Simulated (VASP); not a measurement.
All values below come from PBE GGA, VASP's PBE PAW potentials (set 64) (plane waves; VASP).

The input files of a VASP run:

KPOINTS:
```
Automatic mesh
0
Gamma
7 7 7
0 0 0
```

### POSCAR
```
Mg2Ge
1.0
  0.0000000000   3.1950000000   3.1950000000
  3.1950000000   0.0000000000   3.1950000000
  3.1950000000   3.1950000000   0.0000000000
Mg Ge
2 1
direct
  0.2500000000   0.2500000000   0.2500000000
  0.7500000000   0.7500000000   0.7500000000
  0.0000000000   0.0000000000   0.0000000000
```

INCAR:
```
# general
SYSTEM   =  Mg2Ge
PREC     =  Accurate
ENCUT    =  300
LREAL    =  F
LASPH    =  T

# electronic loop
EDIFF    =  1E-6
NELM     =  100
ALGO     =  Normal
LMAXMIX  =  4

# smearing
ISMEAR   =  -1
SIGMA    =  0.02

# functional
GGA      =  PE

# ions
ISIF     =  2

# output
LWAVE    =  F
LCHARG   =  F
```

POTCAR, in this order: Mg Ge_d (PBE.64 set). Program: vasp_std.

What will the output report for the number of irreducible k-points (NKPTS), largest plane-wave count, number of space-group operations, FFT grid (NGX, NGY, NGZ)?

The number of irreducible k-points (NKPTS) is 20. The largest plane-wave count is 779. The number of space-group operations is 48 and the FFT grid (NGX, NGY, NGZ) comes out as 28 × 28 × 28.

The structure is a typed Mg2Ge crystal (Fm-3m). The cell was not relaxed at this level.
